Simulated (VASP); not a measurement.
Level of theory: PBE GGA, VASP's PBE PAW potentials (set 64) (plane waves; VASP).

VASP input:

POSCAR:
```
GaSi62
21.8741490
  0.5000000091   0.0000000000   0.0000000000
  0.0000000000   0.5000000091   0.0000000000
  0.0000000000   0.0000000000   0.5000000091
Si Ga
62 1
Cartesian
  0.2506843099   0.0003723001   0.0001594742
  0.3114482270   0.0639317208   0.0638849104
  0.3745186950   0.1255775016   0.0010631403
  0.4358644966   0.1887181173   0.0641278705
  0.3744088604   0.0010825740   0.1255551743
  0.4361154767   0.0639309987   0.1885218199
  0.4998142171   0.0002641048   0.0001338482
  0.0622213033   0.0626932766   0.0626841137
  0.1249691076   0.1250592310   0.0003427825
  0.1882115207   0.1869747742   0.0628212024
  0.2498321219   0.2502228627   0.0004156781
  0.3131398968   0.3114462610   0.0631288410
  0.3749001223   0.3748949623   0.0005469449
  0.4372672621   0.4378959120   0.0626818696
  0.1248951738   0.0002562289   0.1250416431
  0.1881776327   0.0628599317   0.1868537892
  0.2511033905   0.1277946118   0.1277627883
  0.3713052773   0.2479609052   0.1286488033
  0.4368267346   0.3114326017   0.1868403001
  0.2498809013   0.0004933762   0.2501156779
  0.3131787764   0.0628991285   0.3116780906
  0.3721041223   0.1279241179   0.2486366626
  0.4370665143   0.1869551481   0.3116500952
  0.3749175307   0.0002862977   0.3750391516
  0.4372185953   0.0627110015   0.4377655963
  0.4996774616   0.2494223550   0.0002837619
  0.0618691430   0.3122679876   0.0615452476
  0.1251178444   0.3749106966   0.4997007304
  0.1878090932   0.4381879751   0.0614551568
  0.4989680461   0.1255629217   0.1254291867
  0.0626112957   0.1872013450   0.1872126935
  0.1238610233   0.2501268340   0.1237762876
  0.1874168876   0.3126470799   0.1831152016
  0.2498935447   0.3761206823   0.1236508894
  0.3127602552   0.4373940643   0.1872070235
  0.4998096110   0.0003394297   0.2493479433
  0.0619469131   0.0615967039   0.3122628003
  0.1239994540   0.1238630518   0.2501457184
  0.1876057541   0.1835405216   0.3123422501
  0.3167442214   0.3126275230   0.3124903488
  0.3762960097   0.3761063714   0.2500691959
  0.4385030918   0.4381558505   0.3121617662
  0.1250560141   0.4996344702   0.3749057297
  0.1877607742   0.0616060720   0.4379677943
  0.2498962339   0.1238822745   0.3759027723
  0.3127541162   0.1872315008   0.4373789025
  0.3761527452   0.2501311561   0.3760358101
  0.4384211502   0.3122299994   0.4380502824
  0.4993833574   0.3749020495   0.1250767683
  0.0627325584   0.4370143546   0.1872214858
  0.4995797375   0.2502049563   0.2501266341
  0.0634007395   0.3118628355   0.3118348789
  0.1259142979   0.3741594203   0.2490285327
  0.1881793016   0.4367059639   0.3117962346
  0.4994928891   0.1250765917   0.3749861285
  0.0627396329   0.1872135217   0.4371548496
  0.1258490968   0.2489670917   0.3741049975
  0.1881064530   0.3118499649   0.4365862406
  0.2509334218   0.3741321386   0.3740576007
  0.3127458254   0.4370106520   0.4372015594
  0.0002744756   0.3748935274   0.3748417030
  0.0626481525   0.4372280415   0.4373059937
  0.2489984242   0.2513283396   0.2508593935
```

### INCAR
```
ALGO = Fast
EDIFF = 1E-6
ENCUT = 400
GGA = PE
ISMEAR = 0
ISPIN = 2
ISYM = 0
LASPH = .TRUE.
LCHARG = .FALSE.
LHYPERFINE = .TRUE.
LMAXMIX = 4
LORBIT = 11
LREAL = Auto
LWAVE = .TRUE.
MAGMOM = 63*0.0476
NELM = 100
NELMIN = 4
NUPDOWN = 3
PREC = Normal
SIGMA = 0.05
SYSTEM = GaSi62
```

**KPOINTS**
```
Automatic mesh
0
Gamma
1 1 1
0 0 0
```

POTCAR, in this order: Si Ga (PBE.64 set). Program: vasp_gam. Read from the step before: WAVECAR.

The resulting files:

**OSZICAR**
```
       N       E                     dE             d eps       ncg     rms          rms(c)
DAV:   1    -0.329637556983E+03   -0.32964E+03   -0.29989E-05   848   0.128E-02    0.554E-03
RMM:   2    -0.329637556308E+03    0.67535E-06   -0.42818E-06   558   0.400E-03    0.224E-03
RMM:   3    -0.329637556208E+03    0.99644E-07   -0.23758E-06   516   0.223E-03    0.128E-03
RMM:   4    -0.329637556246E+03   -0.38173E-07   -0.37591E-07   398   0.119E-03
   1 F= -.32963756E+03 E0= -.32963271E+03  d E =-.968400E-02  mag=     3.0000
```

File OUTCAR:
```
------------------------ aborting loop because EDIFF is reached ----------------------------------------
  FORCE on cell =-STRESS in cart. coord.  units (eV):
  Direction    XX          YY          ZZ          XY          YZ          ZX
  --------------------------------------------------------------------------------------
  Total        3.2063696      3.3225740      3.1944206      4.8576343     -4.8135000      5.0133165
  in kB        3.9266359      4.0689440      3.9120028      5.9488341     -5.8947858      6.1394883
  external PRESSURE =       3.9691942 kB  Pullay stress =       0.0000000 kB
  volume of cell :     1308.29
      direct lattice vectors                 reciprocal lattice vectors
    10.937074700  0.000000000  0.000000000     0.091432127  0.000000000  0.000000000
     0.000000000 10.937074700  0.000000000     0.000000000  0.091432127  0.000000000
     0.000000000  0.000000000 10.937074700     0.000000000  0.000000000  0.091432127
 POSITION                                       TOTAL-FORCE (eV/Angst)
 -----------------------------------------------------------------------------------
      5.48351      0.00814      0.00349        -0.007592     -0.005430      0.004383
      6.81266      1.39845      1.39743        -0.016638      0.002853     -0.000820
      8.19228      2.74690      0.02326        -0.004963      0.008501      0.013290
      9.53416      4.12805      1.40274         0.005728      0.014661     -0.006675
      8.18988      0.02368      2.74641         0.009574      0.008561     -0.005555
      9.53965      1.39844      4.12375        -0.000246      0.001518      0.014889
     10.93301      0.00578      0.00293        -0.000010     -0.007029      0.000346
      1.36104      1.37136      1.37116         0.004597      0.006305      0.006750
      2.73359      2.73556      0.00750         0.003713     -0.009986     -0.010428
      4.11697      4.08991      1.37416         0.001407     -0.009332      0.004593
      5.46487      5.47341      0.00909         0.006884     -0.008333     -0.003678
      6.84967      6.81262      1.38089         0.000231      0.007911     -0.004908
      8.20062      8.20051      0.01196         0.017884     -0.000131     -0.006895
      9.56485      9.57860      1.37111        -0.009136     -0.016025      0.009988
      2.73198      0.00560      2.73518         0.003657     -0.001861     -0.007506
      4.11623      1.37501      4.08727         0.002972     -0.004545      0.002900
      5.49267      2.79540      2.79470         0.004131      0.012001      0.002425
      8.12199      5.42393      2.81408         0.004002      0.007729     -0.001535
      9.55521      6.81232      4.08697         0.004945      0.004087     -0.003569
      5.46593      0.01079      5.47107        -0.000600     -0.000088     -0.006603
      6.85052      1.37586      6.81769        -0.002738      0.001107      0.001310
      8.13946      2.79823      5.43872        -0.002558      0.008393     -0.005104
      9.56046      4.08948      6.81708        -0.002765     -0.005790     -0.001192
      8.20100      0.00626      8.20366         0.009149     -0.007214     -0.001227
      9.56378      1.37175      9.57575        -0.004182      0.001839     -0.005860
     10.93002      5.45590      0.00621        -0.008891     -0.003962      0.008441
      1.35333      6.83060      1.34625         0.000844     -0.001471      0.000960
      2.73685      8.20085     10.93053         0.002117     -0.002578     -0.002494
      4.10816      9.58499      1.34428         0.007518     -0.001932     -0.006963
     10.91450      2.74658      2.74366        -0.018913      0.004017      0.006487
      1.36957      4.09487      4.09512        -0.002991      0.006572      0.010104
      2.70935      5.47131      2.70750         0.001524     -0.002084     -0.009720
      4.09958      6.83889      4.00549         0.006498     -0.007457      0.020361
      5.46621      8.22732      2.70476         0.007869      0.001613     -0.004641
      6.84136      9.56762      4.09499        -0.007482     -0.005505      0.006235
     10.93291      0.00742      5.45427        -0.007311     -0.000527     -0.002639
      1.35504      1.34738      6.83048         0.002473     -0.000448      0.003121
      2.71238      2.70940      5.47172         0.001304     -0.007395     -0.002950
      4.10372      4.01479      6.83222         0.003406     -0.006411     -0.000541
      6.92851      6.83846      6.83546        -0.009793     -0.008489     -0.005946
      8.23115      8.22701      5.47005         0.002500      0.000471     -0.003349
      9.59188      9.58429      6.82827         0.004337     -0.001841     -0.004317
      2.73549     10.92908      8.20074         0.007262      0.003997     -0.001999
      4.10711      1.34758      9.58017         0.002656     -0.002923     -0.009492
      5.46627      2.70982      8.22255        -0.001053     -0.009288      0.002724
      6.84123      4.09553      9.56729        -0.007735      0.002603     -0.000412
      8.22802      5.47141      8.22546         0.009179     -0.001737     -0.000318
      9.59009      6.82977      9.58198        -0.004985      0.002259      0.000692
     10.92359      8.20066      2.73595         0.004762     -0.002391     -0.017045
      1.37222      9.55932      4.09531        -0.011791      0.015011      0.005159
     10.92788      5.47302      5.47131        -0.000237     -0.006413     -0.006204
      1.38684      6.82173      6.82112        -0.003560     -0.004005      0.001115
      2.75427      8.18442      5.44729        -0.012560      0.005450     -0.012303
      4.11626      9.55257      6.82028        -0.003951      0.006142      0.003758
     10.92598      2.73594      8.20250         0.013489     -0.013424     -0.006264
      1.37238      4.09514      9.56239        -0.008636     -0.000561      0.008867
      2.75284      5.44594      8.18323        -0.013531     -0.001896      0.010912
      4.11467      6.82145      9.54995         0.001852     -0.001874      0.002253
      5.48896      8.18382      8.18219         0.005243      0.010109      0.012953
      6.84105      9.55924      9.56341        -0.002772      0.017325      0.013515
      0.00600      8.20048      8.19934         0.002533     -0.002978     -0.001442
      1.37038      9.56399      9.56570         0.011394     -0.004905     -0.014705
      5.44663      5.49759      5.48734        -0.000013      0.017224      0.006769
 -----------------------------------------------------------------------------------
    total drift:                                0.040335     -0.003833     -0.026275
  FREE ENERGIE OF THE ION-ELECTRON SYSTEM (eV)
  ---------------------------------------------------
  free  energy   TOTEN  =      -329.6375562462 eV

  energy  without entropy=     -329.6278722502  energy(sigma->0) =     -329.63271425

 total charge

# of ion       s       p       d       tot
------------------------------------------
    1        0.744   0.939   0.000   1.683
    2        0.741   0.932   0.000   1.672
    3        0.741   0.940   0.000   1.681
    4        0.741   0.930   0.000   1.671
    5        0.741   0.941   0.000   1.681
    6        0.741   0.931   0.000   1.672
    7        0.740   0.940   0.000   1.680
    8        0.739   0.941   0.000   1.680
    9        0.744   0.933   0.000   1.677
   10        0.741   0.934   0.000   1.675
   11        0.740   0.940   0.000   1.680
   12        0.741   0.933   0.000   1.675
   13        0.744   0.933   0.000   1.677
   14        0.739   0.941   0.000   1.680
   15        0.744   0.933   0.000   1.677
   16        0.741   0.934   0.000   1.675
   17        0.788   0.853   0.000   1.641
   18        0.790   0.849   0.000   1.639
   19        0.741   0.933   0.000   1.675
   20        0.740   0.940   0.000   1.680
   21        0.741   0.934   0.000   1.675
...
```
(Selected blocks of OUTCAR.)

The supercell is sampled at Γ alone, which is coarse: total energies, pressure and levels can be off, energies of defects by several tenths of an eV.

The cell is a supercell with a defect, built from Si (diamond): Ga_Si-vac_Si, a Ga atom on a Si site next to a Si vacancy, neutral. Its total moment is held at 3 μB (NUPDOWN = 3), a high-spin state. The lowest empty spin-down level (5.35 eV) lies below the highest filled spin-up level (5.96 eV), so this energy shouldn't be taken for the ground state's without a run at 1 μB.
